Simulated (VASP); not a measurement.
Method: r2SCAN+rVV10, VASP's PBE PAW potentials (set 64) (plane waves; VASP).

VASP ran on this input.

**POSCAR**
```
AlB2
1
    1.5235640029    -2.6388897973     0.0000000000
    1.5235640029     2.6388897973     0.0000000000
    0.0000000000     0.0000000000     3.3279608615
Al B
1 2
Direct
  1.0000000000   1.0000000000   1.0000000000
  0.3333330000   0.6666670000   0.5000000000
  0.6666670000   0.3333330000   0.5000000000
```

### KPOINTS
```
Automatic mesh
0
Gamma
12 12 9
0 0 0
```

**INCAR**
```
ALGO=Normal
BPARAM=11.95
CPARAM=0.0093
EDIFF=1E-7
EDIFFG=-0.01
ENCUT=520
IBRION=2
ISIF=4
ISMEAR=1
LASPH=.TRUE.
LCHARG=.FALSE.
LMIXTAU=.TRUE.
LREAL=.FALSE.
LUSE_VDW=.TRUE.
LWAVE=.FALSE.
METAGGA=R2SCAN
NELM=100
NSW=30
PREC=Accurate
SIGMA=0.1
SYSTEM=AlB2
```

POTCAR, in this order: Al B (PBE.64 set). Program: vasp_std.

Output of the run:

### OSZICAR
```
       N       E                     dE             d eps       ncg     rms          rms(c)
DAV:   1     0.164056228916E+01    0.16406E+01   -0.39200E+03  1600   0.894E+02
DAV:   2    -0.235667892703E+02   -0.25207E+02   -0.23639E+02  2152   0.126E+02
DAV:   3    -0.238878165290E+02   -0.32103E+00   -0.30511E+00  2000   0.168E+01
DAV:   4    -0.238890243912E+02   -0.12079E-02   -0.12079E-02  2368   0.787E-01
DAV:   5    -0.238890252415E+02   -0.85039E-06   -0.84994E-06  2120   0.172E-02    0.582E+00
DAV:   6    -0.215245723287E+02    0.23645E+01   -0.30420E+00  1744   0.123E+01    0.301E+00
DAV:   7    -0.213587632272E+02    0.16581E+00   -0.64815E-01  2136   0.578E+00    0.908E-01
DAV:   8    -0.213486395000E+02    0.10124E-01   -0.19838E-01  1736   0.471E+00    0.552E-01
DAV:   9    -0.214277187547E+02   -0.79079E-01   -0.48133E-02  1664   0.218E+00    0.274E-01
DAV:  10    -0.214342313337E+02   -0.65126E-02   -0.17165E-02  1744   0.149E+00    0.159E-01
DAV:  11    -0.214306171193E+02    0.36142E-02   -0.29850E-03  1672   0.673E-01    0.467E-02
DAV:  12    -0.214305493788E+02    0.67740E-04   -0.52409E-04  1984   0.296E-01    0.130E-02
DAV:  13    -0.214304510547E+02    0.98324E-04   -0.69053E-05  1904   0.107E-01    0.261E-03
DAV:  14    -0.214304572077E+02   -0.61530E-05   -0.58368E-06  2032   0.307E-02    0.199E-03
DAV:  15    -0.214304543096E+02    0.28980E-05   -0.17653E-06  1696   0.179E-02    0.100E-03
DAV:  16    -0.214304561016E+02   -0.17920E-05   -0.60575E-07  1632   0.113E-02    0.692E-04
DAV:  17    -0.214304554575E+02    0.64402E-06   -0.94521E-08  1336   0.429E-03    0.167E-04
DAV:  18    -0.214304556167E+02   -0.15917E-06   -0.16709E-08   880   0.133E-03    0.135E-04
DAV:  19    -0.214304555550E+02    0.61718E-07   -0.51517E-09   960   0.804E-04
   1 F= -.21430456E+02 E0= -.21430343E+02  d E =-.214305E+02
       N       E                     dE             d eps       ncg     rms          rms(c)
DAV:   1    -0.214357363603E+02   -0.52807E-02   -0.72571E-02  2184   0.239E+00    0.189E-01
DAV:   2    -0.214344011637E+02    0.13352E-02   -0.37959E-03  1976   0.437E-01    0.104E-01
DAV:   3    -0.214341904148E+02    0.21075E-03   -0.13842E-03  1968   0.236E-01    0.332E-02
DAV:   4    -0.214342031604E+02   -0.12746E-04   -0.63639E-05  1872   0.100E-01    0.143E-02
DAV:   5    -0.214341299255E+02    0.73235E-04   -0.21177E-04  1704   0.167E-01    0.883E-03
DAV:   6    -0.214342166176E+02   -0.86692E-04   -0.30151E-05  1640   0.631E-02    0.570E-03
DAV:   7    -0.214342306834E+02   -0.14066E-04   -0.16695E-05  1704   0.478E-02    0.155E-03
DAV:   8    -0.214342312334E+02   -0.55004E-06   -0.98575E-07  2112   0.108E-02    0.406E-04
DAV:   9    -0.214342312628E+02   -0.29359E-07   -0.37100E-08   944   0.245E-03
   2 F= -.21434231E+02 E0= -.21434120E+02  d E =-.377571E-02
       N       E                     dE             d eps       ncg     rms          rms(c)
DAV:   1    -0.214343366010E+02   -0.10537E-03   -0.14546E-03  2224   0.339E-01    0.252E-02
DAV:   2    -0.214343076479E+02    0.28953E-04   -0.74094E-05  1928   0.612E-02    0.135E-02
DAV:   3    -0.214343030663E+02    0.45816E-05   -0.27092E-05  2016   0.327E-02    0.406E-03
DAV:   4    -0.214343037818E+02   -0.71551E-06   -0.96270E-07  1792   0.130E-02    0.197E-03
DAV:   5    -0.214343028434E+02    0.93843E-06   -0.44877E-06  1656   0.247E-02    0.134E-03
DAV:   6    -0.214343043615E+02   -0.15181E-05   -0.69272E-07  1648   0.958E-03    0.815E-04
DAV:   7    -0.214343044596E+02   -0.98113E-07   -0.32088E-07  1624   0.686E-03
   3 F= -.21434304E+02 E0= -.21434194E+02  d E =-.384890E-02
```

OUTCAR:
```
------------------------ aborting loop because EDIFF is reached ----------------------------------------
  FORCE on cell =-STRESS in cart. coord.  units (eV):
  Direction    XX          YY          ZZ          XY          YZ          ZX
  --------------------------------------------------------------------------------------
  Total       -1.6160468     -1.6160463     -1.6152364     -0.0000000     -0.0000000     -0.0000000
  in kB      -96.7552083    -96.7551767    -96.7066886     -0.0000000     -0.0000000     -0.0000000
  external PRESSURE =     -96.7390245 kB  Pullay stress =       0.0000000 kB
  volume of cell :       26.76
      direct lattice vectors                 reciprocal lattice vectors
     1.516765730 -2.627114879  0.000000000     0.329648798 -0.190322853  0.000000000
     1.516765730  2.627114879 -0.000000000     0.329648798  0.190322853  0.000000000
    -0.000000000 -0.000000000  3.357860081     0.000000000  0.000000000  0.297808716
 POSITION                                       TOTAL-FORCE (eV/Angst)
 -----------------------------------------------------------------------------------
     -0.00000     -0.00000      3.35786         0.000000      0.000000      0.000000
      1.51677      0.87571      1.67893        -0.000000     -0.000000      0.000000
      1.51677     -0.87571      1.67893         0.000000      0.000000     -0.000000
 -----------------------------------------------------------------------------------
    total drift:                                0.000000     -0.000000      0.000000
  FREE ENERGIE OF THE ION-ELECTRON SYSTEM (eV)
  ---------------------------------------------------
  free  energy   TOTEN  =       -21.4343044596 eV

  energy  without entropy=      -21.4339718748  energy(sigma->0) =      -21.43419360

 reached required accuracy - stopping structural energy minimisation
```
(Selected blocks of OUTCAR.)

File CONTCAR:
```
AlB2
   1.00000000000000
     1.5167657299969197   -2.6271148792929919    0.0000000000000000
     1.5167657299969197    2.6271148792929919   -0.0000000000000000
    -0.0000000000000000   -0.0000000000000000    3.3578600805540497
  Al              B
     1     2
Direct
     0.0000000000000000    0.0000000000000000    1.0000000000000000
     0.3333330000000032    0.6666669999999968    0.5000000000000000
     0.6666669999999968    0.3333330000000032    0.5000000000000000
```

**OUTCAR**
```
 val. band max:        9.6234872179   @ k =   0.3333   0.2500   0.1111

 cond. band min:       9.6617584967   @ k =   0.2500   0.2500   0.4444


 Fermi energy:         9.6317554353

 k-point     1 :       0.0000    0.0000    0.0000
  band No.  band energies     occupation
      1      -6.7467      2.00000
      2       4.1023      2.00000
      3       8.1218      2.00000
      4       8.1219      2.00000
      5       8.5844      2.00000
      6      13.2941      0.00000
      7      13.2941      0.00000
      8      16.7667      0.00000

 k-point     2 :       0.0833   -0.0000    0.0000
  band No.  band energies     occupation
      1      -6.6110      2.00000
      2       4.2414      2.00000
      3       7.3391      2.00000
      4       7.7195      2.00000
      5       8.7057      2.00000
      6      13.2007      0.00000
      7      13.9581      0.00000
      8      17.0212      0.00000

 k-point     3 :       0.1667    0.0000    0.0000
  band No.  band energies     occupation
      1      -6.2050      2.00000
      2       4.6568      2.00000
      3       5.5857      2.00000
      4       6.9003      2.00000
      5       9.0740      2.00000
      6      12.8099      0.00000
      7      15.5421      0.00000
      8      17.4384      0.00000

 k-point     4 :       0.2500   -0.0000    0.0000
  band No.  band energies     occupation
      1      -5.5320      2.00000
      2       3.5617      2.00000
      3       5.3411      2.00000
      4       6.0942      2.00000
      5       9.6729      0.36527
      6      12.3032      0.00000
      7      15.4567      0.00000
      8      17.0888      0.00000

 k-point     5 :       0.3333   -0.0000    0.0000
  band No.  band energies     occupation
      1      -4.5979      2.00000
      2       1.5637      2.00000
      3       5.4667      2.00000
      4       6.2720      2.00000
      5      10.4506     -0.00000
      6      11.9139      0.00000
      7      13.3944      0.00000
...
```

The compound is AlB2 in the AlB2 type structure. This cell is one point of a volume scan, at 1.06 of the reference volume. Symmetry was kept, so distortions that lower it aren't found. The electron count is odd and the run is not spin-polarised, which forces a metal.
